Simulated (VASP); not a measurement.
# HF: relaxation of the atoms

HF, molecule in box, 2 atoms in the cell. PBE; PAW potentials F, H (PBE set).

## Input

INCAR.step1:
```
SYSTEM = HF
ALGO     = Normal         ! electronic algorithm
EDIFF    = 1E-7           ! SCF threshold, eV
EDIFFG   = -0.03          ! ionic threshold
ENCUT    = 640            ! plane-wave cutoff, eV
GGA      = PE             ! functional
IBRION   = 2              ! ionic algorithm
ISIF     = 2              ! what is computed and relaxed
ISMEAR   = 0              ! smearing method
LASPH    = .True.         ! aspherical terms in the spheres
LCHARG   = .False.        ! write CHGCAR
LREAL    = .False.        ! projectors in reciprocal space
LWAVE    = .False.        ! write WAVECAR
NELM     = 120            ! most SCF steps
NSW      = 60             ! ionic steps
PREC     = Accurate       ! precision mode
SIGMA    = 0.01           ! smearing width, eV
```

INCAR.step2, as INCAR.step1 but for:
```
- EDIFF = 1E-7
- EDIFFG = -0.03
- IBRION = 2
+ EDIFF = 1E-8
+ EDIFFG = -0.003
+ IBRION = 1
```

KPOINTS:
```
k-points
0
Gamma
  1 1 1
```

POSCAR.step1:
```
HF
1.0
   10.0000000000      0.0000000000      0.0000000000
    0.0000000000     10.0000000000      0.0000000000
    0.0000000000      0.0000000000     10.0000000000
F H
1 1
Direct
    0.4623000000      0.5165600000      0.4837600000
    0.5403000000      0.4876400000      0.5230400000
```

Commands (each step's output is kept before the next begins):
```
cat potpaw_PBE.64/F/POTCAR potpaw_PBE.64/H/POTCAR > POTCAR
cp INCAR.step1 INCAR
cp POSCAR.step1 POSCAR
mpirun -np 4 vasp_std > vasp.out
cp CONTCAR POSCAR
cp INCAR.step2 INCAR
mpirun -np 4 vasp_std > vasp.out
```

## Result

- Ionic steps: 6
- SCF steps in all: 104

Ionic steps:

| Pass | Step | Energy (eV) | Largest force (eV/A) | SCF steps |
|---|---|---|---|---|
| 1 | 1 | -7.89175 | 1.0652 | 22 |
| 1 | 2 | -7.73582 | 3.4869 | 16 |
| 1 | 3 | -7.90092 | 0.0235 | 16 |
| 2 | 4 | -7.90092 | 0.0235 | 23 |
| 2 | 5 | -7.90083 | 0.1051 | 14 |
| 2 | 6 | -7.90092 | 0.0002 | 13 |

The volume after each pass is 500.0000, 500.0000 A^3/atom.

VASP 6.6.1 took 98 s on 4 cores (Intel Xeon 6975P-C (Granite Rapids)), a shared host.
